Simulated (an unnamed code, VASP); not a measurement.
# Cross-check of InS between VASP and the unnamed code, part 3 of 3

One calculation is typed for both programs; each brings its own data sets. How far apart do they land? The cell is taken from a series of runs on this material, whose earlier steps may have relaxed, scaled, displaced or heated it; both programs get it as it stands.

VASP 6.6.1 and the unnamed code.

So far: Set-up; VASP: zone-centre phonons, PBEsol, pair 1; the unnamed code: zone-centre phonons, PBEsol, pair 1; Side by side.

### Step 5. VASP: zone-centre phonons, PBEsol, pair 2

Level of this step: PBEsol; plane waves and PAW (In_d, S) (VASP).

Second derivatives magnify differences that forces hide, and they need a tight electronic threshold.

File INCAR:

```
SYSTEM = InS
PREC = Accurate
ENCUT = 500
EDIFF = 1E-08
NELM = 120
ISMEAR = 0
SIGMA = 0.01
LREAL = .FALSE.
ALGO = Normal
GGA = PS
NBANDS = 25
LORBIT = 11
LWAVE = .FALSE.
LCHARG = .FALSE.
ISIF = 2
IBRION = 8
LASPH = .TRUE.
GGA_COMPAT = .FALSE.
EFERMI = MIDGAP
NELMDL = -8
KPAR = 2
```

File POSCAR:

```
InS
1.0
    3.9210851944      0.0000000000      0.0000000000
   -1.9605425972      3.3957593888      0.0000000000
    0.0000000000      0.0000000000     33.7000000000
In S
2 2
Direct
    0.3333333333      0.6666666667      0.3676816410
    0.3333333333      0.6666666667      0.2851373501
    0.6666666666      0.3333333334      0.4015826845
    0.6666666666      0.3333333334      0.2512363066
```

File KPOINTS:

```
Automatic mesh
0
Gamma
9 9 1
0 0 0
```

Potentials, in the order of the species: In_d and S (PBE family, release 64).

Started as:

```sh
$ mpirun -np 2 vasp_std
```

Numbers of over 12 decimals in the logs are rounded to 6 here.

Log:

```text
[banner, memory and clock lines left out]
running    2 mpi-ranks, on    1 nodes
[...]
[... a notice as in an earlier step ...]

 LDA part: xc-table for (Slater+PW92), standard interpolation
 POSCAR, INCAR and KPOINTS ok, starting setup
[...]
entering main loop
       N       E                     dE             d eps       ncg     rms          rms(c)
DAV:   1     0.308687358721E+03    0.30869E+03   -0.14708E+04   664   0.114E+03
DAV:   2     0.209801538308E+02   -0.28771E+03   -0.28254E+03   720   0.291E+02
DAV:   3    -0.164295790354E+02   -0.37410E+02   -0.37121E+02   804   0.127E+02
DAV:   4    -0.174841192836E+02   -0.10545E+01   -0.10524E+01   741   0.274E+01
[...]
DAV:  30    -0.167704653979E+02   -0.60829E-07   -0.43751E-11   500   0.120E-04    0.557E-05
DAV:  31    -0.167704654262E+02   -0.28352E-07    0.16563E-10   496   0.810E-05    0.520E-05
DAV:  32    -0.167704654309E+02   -0.46566E-08    0.35713E-10   445   0.426E-05
   1 F= -.16770465E+02 E0= -.16770465E+02  d E =0.000000E+00
[...]
RMM:  12    -0.103303208534E+00    0.41836E-07   -0.75276E-09  4306   0.353E-05    0.638E-05
RMM:  13    -0.103303255513E+00   -0.46979E-07   -0.42261E-08  3782   0.227E-05    0.223E-05
RMM:  14    -0.103303264204E+00   -0.86916E-08    0.23815E-08  4010   0.138E-05    0.154E-05
 first order change of Fermi-energy  -0.51266E-05
 force on displaced ion       3 direction 1 :  -5.561  -0.001  -0.000
 Linear response progress:
  Degree of freedom:   4/  4
       N       E                     dE             d eps       ncg     rms          rms(c)
RMM:   1    -0.137610002452E+00   -0.13761E+00    0.27482E-02  1187   0.186E+00
RMM:   2    -0.134782029145E+00    0.28280E-02   -0.39554E-03   975   0.601E-01    0.189E-01
RMM:   3    -0.134878022555E+00   -0.95993E-04   -0.12841E-03  1121   0.254E-01    0.629E-02
RMM:   4    -0.134918651453E+00   -0.40629E-04   -0.19635E-04  1128   0.773E-02    0.344E-02
[...]
RMM:  16    -0.134881767176E+00   -0.42226E-07   -0.17167E-08  1144   0.611E-05    0.362E-05
RMM:  17    -0.134881832991E+00   -0.65815E-07    0.47430E-08  1139   0.489E-05    0.439E-05
RMM:  18    -0.134881841084E+00   -0.80935E-08    0.46856E-08  1107   0.288E-05    0.750E-06
 first order change of Fermi-energy  -0.66115E+00
 force on displaced ion       3 direction 3 :   0.000   0.000  -6.634
 Linear response finished
```

Parts of OUTCAR (step 5):

```text
  Total       -1.2729566     -1.2729566     -0.0224972      0.0000000      0.0000000     -0.0000000
  in kB       -4.5451801     -4.5451801     -0.0803278      0.0000000      0.0000000     -0.0000000
  external PRESSURE =      -3.0568960 kB  Pullay stress =       0.0000000 kB

 POSITION                                       TOTAL-FORCE (eV/Angst)
 -----------------------------------------------------------------------------------
     -0.00000      2.26384     12.39087        -0.000000      0.000000     -0.010927
     -0.00000      2.26384      9.60913        -0.000000     -0.000000      0.010927
      1.96054      1.13192     13.53334        -0.000000      0.000000      0.008995
      1.96054      1.13192      8.46666         0.000000      0.000000     -0.008995
 -----------------------------------------------------------------------------------
    total drift:                                0.000000     -0.000000     -0.000273

[... 2 further parts left out ...]
```

### Step 6. The unnamed code: zone-centre phonons, PBEsol, pair 2

The same cell, functional and mesh now go to the unnamed code, which takes its cutoff from its data sets.

The cell is taken from a series of runs on this material, whose earlier steps may have relaxed, scaled, displaced or heated it; both programs get it as it stands.

File input.yaml:

```yaml
crystal:
  lattice:
    - [3.9210851944, 0.0, 0.0]
    - [-1.9605425972, 3.3957593888, 0.0]
    - [0.0, 0.0, 33.7]
  atoms:
    - { symbol: In, position: [0.3333333333, 0.6666666667, 0.367681641] }
    - { symbol: In, position: [0.3333333333, 0.6666666667, 0.2851373501] }
    - { symbol: S, position: [0.6666666667, 0.3333333333, 0.4015826845] }
    - { symbol: S, position: [0.6666666667, 0.3333333333, 0.2512363066] }
  periodic: [true, true, false]
kpoints:
  mp_grid: { grid: [9, 9, 1] }
hamiltonian:
  xc: pbesol
  pseudopotentials: { kind: paw, paw: { folder: soft_1 }, xc_functional: pbe }
scf:
  occupations: { method: fixed }
output:
  eigenvalues: true
phonons:
  method: dfpt
```

Started as:

```sh
$ dft run input.yaml --threads 4 --pin off --max-ram 16384MiB --backend cpu --events-out ev --progress --plain --runs-dir out
```

Log:

```text
[...]
Crystal: 4 atoms, lattice volume = 448.718 Å³
Basis set: ecut = 420 eV, 8873 PW (Γ), exchange–correlation on 54×54×480 points (8 copies of the dense FFT grid, shifted against one another)
Bands: 23, of which v1, the nominal top of the filled ones, is band 19 counted from 1 (18 counted from 0)
Symmetry: 12 space group operations
[...]
k-point 1: bands = [... 15 lower, -7.6954, -7.3745, -7.2881, -6.2958, -4.2004, -2.8541, -1.6462, -0.8960]
  k-point 2: bands = [... 15 lower, -8.1735, -7.6961, -7.5747, -6.3083, -3.5521, -3.0394, -1.5110, -1.1338]
  k-point 24: bands = [... 15 lower, -8.7882, -8.6602, -7.9344, -6.6944, -3.1638, -2.9660, -1.9022, -0.8399]
[...]
ASR residual: 8.674e-5 → 0.000e0 eV/Å²; symmetrization residual: 9.287e-5 eV/Å²
[...]
ASR residual per site (eV/Å²): 8.59e-5 8.67e-5 3.25e-5 3.97e-5
[...]
[key lines of the parts left out:]
SCF converged after 11 iterations
Free energy (F): -12822.778399 eV
Fermi energy:    -6.279747 eV
```

The job ended after 78 s (4 threads of Arm Neoverse V1, shared host; peak memory 1.4 GiB).

### Step 7. Differences

Both answers:

```tsv
quantity	unnamed code	VASP	difference
optical mode 1 to 2 (cm⁻¹)	42.2	42.5	-0.3
optical mode 3 (cm⁻¹)	133.6	133.2	+0.28 %
optical mode 4 to 5 (cm⁻¹)	243.1	241.9	+0.52 %
optical mode 6 to 7 (cm⁻¹)	245.2	244.1	+0.45 %
optical mode 8 (cm⁻¹)	268.1	267.8	+0.12 %
optical mode 9 (cm⁻¹)	276.7	277.3	-0.22 %
```

Modes are paired by rising frequency, not by their patterns, so a pair may set unlike modes beside each other; they are those without the splitting of longitudinal modes. Where the cell holds vacuum, a pressure given here is an average over it and none of the material.

### Step 8. Summary of results

* r.m.s. difference of the optical zone-centre modes, each program's sorted by frequency (zone-centre phonons, PBEsol, pair 1): 0.78 cm⁻¹
* r.m.s. difference of the optical zone-centre modes, each program's sorted by frequency (zone-centre phonons, PBEsol, pair 2): 0.84 cm⁻¹
* difference in optical mode 4 to 5 (zone-centre phonons, PBEsol, pair 2): +0.5 %

In words: The r.m.s. difference of the optical zone-centre modes, each program's sorted by frequency is 0.78 cm⁻¹ (zone-centre phonons, PBEsol, pair 1). Among the rows given in per cent, the largest difference of the zone-centre phonons, PBEsol, pair 2 pair is in optical mode 4 to 5, +0.5 %. How closely two codes agree says nothing of how well the functional describes the real material.

[Lines on the potential files, build, host, timing and source positions are cut from VASP's logs without a mark.]

[Logs are printed without paths, hosts, clocks, repeated set-up lines and the standing remarks that a program may print on its own settings, such as how far it seeks lower states.]

[Hosts, paths, dates, database ids (printed as entryN), source tags and the programs' standing remarks are cut or masked in the printed files.]

[VASP runs that did not converge can be left out without a line of their own.]
